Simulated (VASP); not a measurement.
Given:

```yaml
crystal:
  lattice:
    - [3.11864, 0.00000, 0.00000]
    - [-1.55932, 2.70083, 0.00000]
    - [0.00000, 0.00000, 11.73654]
  atoms:
    - { symbol: V, position: [0.66667, 0.33333, 0.75000] }
    - { symbol: V, position: [0.33333, 0.66667, 0.25000] }
    - { symbol: S, position: [0.33333, 0.66667, 0.87582] }
    - { symbol: S, position: [0.66667, 0.33333, 0.12418] }
    - { symbol: S, position: [0.66667, 0.33333, 0.37582] }
    - { symbol: S, position: [0.33333, 0.66667, 0.62418] }
```

These are PBEsol GGA, VASP's PBE PAW potentials (set 64) (plane waves; VASP 6.6.1) values and carry that method's errors. Settings: 400 eV cut-off, 13×13×3 Γ-centred mesh, tetrahedra with Blöchl corrections, potentials V_sv S.

The cores are frozen, which limits the accuracy of field gradients. The run has a spin-polarised start. Without a dispersion term in the relaxation, distances and binding between the weakly bound layers, chains or molecules are unreliable, and so is what depends on them. Other spin orders were not tried in this run.

**Question.** Give the principal components of the electric field gradient (V/Å²) and the asymmetry η at each nucleus.

**Answer.** 
```tsv
atom	Vxx	Vyy	Vzz	η
V1	23.9	23.9	-47.8	0.00
V2	23.9	23.9	-47.8	0.00
S3	22.2	22.2	-44.4	0.00
S4	22.2	22.2	-44.4	0.00
S5	22.2	22.2	-44.4	0.00
S6	22.2	22.2	-44.4	0.00
```

The structure comes from a computed database's VS2 entry (P6_3/mmc); how it stands against other phases isn't given here. It was relaxed first, which changed the volume by -11 %.
